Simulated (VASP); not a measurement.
Crystal: ZrBF.

```xyz
3
Lattice="2.3456 -2.2093 0.0000 2.3456 2.2093 0.0000 -0.2447 0.0000 3.1655" Properties=species:S:1:pos:R:3 pbc="T T T"
Zr    1.8231    0.0000    1.7220
B     0.0000    0.0000    0.0000
F     2.6034    0.0000    1.1554
```

The cell was built by a generator and needn't be a form met in nature.

- Program: VASP 6.6.1
- Task: relaxation of the atoms
- Functional: PBEsol
- Potentials or basis: VASP PAW PBE potentials, release 64 (Zr_sv, B, F)
- Cutoff: 520 eV
- k mesh: 8 × 8 × 8
- Occupations: gaussian, width 0.05 eV
- Spin: no spin polarisation

At the start: pressure 495.8 GPa; volume 10.94 Å³/atom.

Where does the relaxation end?

Over 46 steps the energy falls by 25638.9 meV/atom; space group Cm (No. 8, to 0.05 Å).

The path:
| step | energy change (eV) | largest force (eV/Å) | pressure (GPa) |
| --- | --- | --- | --- |
| 1 | 0.0000 | 296.7688 | 495.82 |
| 3 | -66.1511 | 31.3956 | 141.27 |
| 5 | -35.5458 | 161.1323 | 357.47 |
| 7 | -64.8461 | 47.0007 | 163.18 |
| 9 | -72.2419 | 11.2268 | 84.02 |
| 11 | -74.5339 | 5.9008 | 64.38 |
| 13 | -75.3919 | 1.5320 | 45.69 |
| 15 | -75.5228 | 1.3373 | 45.22 |
| 17 | -75.5238 | 1.8140 | 45.80 |
| 19 | -75.6472 | 2.0164 | 47.07 |
| 21 | -75.8065 | 2.2419 | 45.96 |
| 23 | -75.9923 | 7.7858 | 43.40 |
| 25 | -76.1139 | 4.3418 | 42.16 |
| 27 | -76.7265 | 1.3287 | 37.18 |
| 29 | -76.7356 | 1.4442 | 37.23 |
| 31 | -76.7743 | 0.8636 | 36.61 |
| 33 | -76.8177 | 0.7546 | 36.36 |
| 35 | -76.8547 | 1.3469 | 34.68 |
| 37 | -76.9000 | 0.6132 | 35.13 |
| 39 | -76.9146 | 0.2087 | 34.71 |
| 41 | -76.9165 | 0.0787 | 34.56 |
| 43 | -76.9167 | 0.0255 | 34.59 |
| 45 | -76.9167 | 0.0262 | 34.62 |
| 46 | -76.9167 | 0.0032 | 34.62 |

Final structure:
```
Zr B F
1.0
     2.34558   -2.20927    0.00000
     2.34558    2.20927    0.00000
    -0.24468    0.00000    3.16547
Zr B F
1 1 1
Direct
  0.31407 0.31407 0.35332
  0.95639 0.95639 0.93229
  0.72054 0.72054 0.62339
```

Caveat: the pressure on the cell as given is tens of GPa; the PAW data sets were made with another functional, which shifts forces and pressure a little.

Run time: the PBEsol relaxation behind this (3 atoms in its input) took 35 min of wall time on one MPI rank of Intel Xeon Platinum 8488C (Sapphire Rapids). The command was `mpirun -np 1 vasp_std > vasp.out`. The host was shared, so the time is rough.
